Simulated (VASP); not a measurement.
VASP runs on Ca2Ge (space group Fm-3m) share one base input (PBEsol GGA, plane waves, VASP's PBE PAW potentials (set 64)) and change the settings named in each case.

**POSCAR**
```
Ca2Ge
1
    0.0000000000     3.6648600000     3.6648600000
    3.6648600000     0.0000000000     3.6648600000
    3.6648600000     3.6648600000     0.0000000000
Ca Ge
2 1
Direct
  0.7500000000   0.7500000000   0.7500000000
  0.2500000000   0.2500000000   0.2500000000
  0.0000000000   0.0000000000   0.0000000000
```

**INCAR**
```
SYSTEM = Ca2Ge
PREC = Accurate
ENCUT = 300
EDIFF = 1E-6
NELM = 100
ALGO = Normal
LREAL = .FALSE.
LASPH = .TRUE.
ISMEAR = 0
SIGMA = 0.01
GGA = PS
LMAXMIX = 4
LWAVE = .FALSE.
LCHARG = .FALSE.
ISIF = 2
```

File KPOINTS:
```
K-points
0
gamma
  4 4 4
```

POTCAR, in this order: Ca_sv Ge_d (PBE.64 set). Program: vasp_std.

| change | E(σ→0) (eV/atom) | pressure (GPa) |
|---|---|---|
| base run | -3.6521 | -3.25 |
| GGA removed, POTCAR Ca_sv Ge_d (LDA.64 set) | -3.8019 | -4.62 |
| GGA_COMPAT = .FALSE., LNONCOLLINEAR = .TRUE., LSORBIT = .TRUE., MAGMOM = 0.0 0.0 0.0 0.0 0.0 0.0 0.0 0.0 0.0, program vasp_ncl | -3.6571 | -3.27 |
| KPOINTS 5×5×5 Γ-centred mesh | -3.6568 | -3.19 |
 Energies of different potentials or functionals have different zeros.  At 300 eV the pressure can carry a Pulay error.

Left out are runs that ran out of time, are held back, or changed the cell or the kind of run, fixed moments of cells without a moment, rows past the twelfth, gaps on odd meshes, pressures of charged cells and columns that move by less than the noise.

The structure comes from a computed database's Ca2Ge entry (Fm-3m); how it stands against other phases isn't given here. The cell was not relaxed at this level, its lattice was scaled by up to 2.5 %.
